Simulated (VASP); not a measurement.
Input for VASP

**KPOINTS**
```
Automatic mesh
0
Gamma
3 3 3
0 0 0
```

File POSCAR:
```
TlNiI3
1
    5.3868010000     0.0000000000     0.0000000000
    0.0000000000     5.3868010000     0.0000000000
    0.0000000000     0.0000000000     5.3868010000
Tl Ni I
1 1 3
Direct
  0.0000000000   0.0000000000   0.0000000000
  0.5000000000   0.5000000000   0.5000000000
  0.0000000000   0.5000000000   0.5000000000
  0.5000000000   0.5000000000   0.0000000000
  0.5000000000   0.0000000000   0.5000000000
```

**INCAR**
```
SYSTEM = TlNiI3
PREC = Accurate
ENCUT = 400
EDIFF = 1E-6
NELM = 100
ALGO = Normal
LREAL = .FALSE.
LASPH = .TRUE.
ISMEAR = 0
SIGMA = 0.05
GGA = PE
LMAXMIX = 4
ISPIN = 2
MAGMOM = 0.0 2.0 0.0 0.0 0.0
LORBIT = 10
LWAVE = .FALSE.
LCHARG = .FALSE.
ISIF = 2
ICHARG = 11
```

POTCAR, in this order: Tl_d Ni I (PBE.64 set). Program: vasp_std.

**Question.** Does this input run properly? What does VASP do?

**Answer.** There is a fault: ICHARG = 11 asks for a fixed density, but there is no CHGCAR. VASP stops with an error: ERROR: charge density could not be read from file CHGCAR for ICHARG>10 ----> I REFUSE TO CONTINUE WITH THIS SICK JOB ... BYE!!! <----

standard output:
```
 POSCAR found type information on POSCAR TlNiI
 POSCAR found :  3 types and       5 ions
 Reading from existing POTCAR
 Reading from existing POTCAR
 LDA part: xc-table for (Slater+PW92), standard interpolation
 WARNING: stress and forces are not correct
 POSCAR, INCAR and KPOINTS ok, starting setup
 WAVECAR not read
 WARNING: CHGCAR is incomplete

 -----------------------------------------------------------------------------
|                                                                             |
|     EEEEEEE  RRRRRR   RRRRRR   OOOOOOO  RRRRRR      ###     ###     ###     |
|     E        R     R  R     R  O     O  R     R     ###     ###     ###     |
|     E        R     R  R     R  O     O  R     R     ###     ###     ###     |
|     EEEEE    RRRRRR   RRRRRR   O     O  RRRRRR       #       #       #      |
|     E        R   R    R   R    O     O  R   R                               |
|     E        R    R   R    R   O     O  R    R      ###     ###     ###     |
|     EEEEEEE  R     R  R     R  OOOOOOO  R     R     ###     ###     ###     |
|                                                                             |
|     ICHARG>10                                                               |
|                                                                             |
|       ---->  I REFUSE TO CONTINUE WITH THIS SICK JOB ... BYE!!! <----       |
|                                                                             |
 -----------------------------------------------------------------------------
```

To mend it, run self-consistently first and keep its CHGCAR, or remove ICHARG. The plain static run on this cell (PBE GGA, plane waves, VASP's PBE PAW potentials (set 64)) converges, and its OSZICAR ends with
```
   1 F= -.13643807E+02 E0= -.13641265E+02  d E =-.508361E-02  mag=    -0.0695
```

The structure was generated: TlNiI3 was put into the cubic-perovskite type (Pm-3m), which need not be its known phase. The cell was not relaxed at this level. The run started with 2 μB on Ni but lost nearly all of its moment, whereas octahedral Ni(II) is normally high-spin. This may therefore not be the lowest magnetic state; compare with runs from other starting moments before using the energy.
